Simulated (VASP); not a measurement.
Consider the following.

```
W
1.0
    4.50735     0.00000     0.00000
   -2.25368     3.90348     0.00000
    0.00000     0.00000    29.84997
W
16
Direct
  0.00000   0.00000   0.27847
  0.66667   0.33333   0.30216
  0.33333   0.66667   0.32542
  0.00000   0.00000   0.36213
  0.66667   0.33333   0.39123
  0.33333   0.66667   0.42303
  0.00000   0.00000   0.45408
  0.66667   0.33333   0.48521
  0.33333   0.66667   0.51479
  0.00000   0.00000   0.54592
  0.66667   0.33333   0.57697
  0.33333   0.66667   0.60877
  0.00000   0.00000   0.63787
  0.66667   0.33333   0.67458
  0.33333   0.66667   0.69784
  0.00000   0.00000   0.72153
```

Computed with PBE GGA, VASP's PBE PAW potentials (set 64) (plane waves; VASP 6.6.1). Numerical set-up: PREC = Normal, 400 eV cut-off, 7×7×1 Γ-centred mesh, first-order Methfessel-Paxton smearing of 0.10 eV, potentials W_sv.

Unless said otherwise, spin-orbit coupling is left out, though it shifts the bands of the heavy elements here.

Question: Estimate the energy per atom (σ→0), band gap (on the k-mesh) with the smallest direct gap where there is one.

Answer: 
- band gap (on the k-mesh): none (metal, semimetal or under 0.01 eV)
- energy per atom (σ→0): -12.471 eV/atom

The absolute energy has meaning only against runs of the same code, potentials and settings.

The cell is a thin slab with vacuum, built from W (bcc): (111) face.
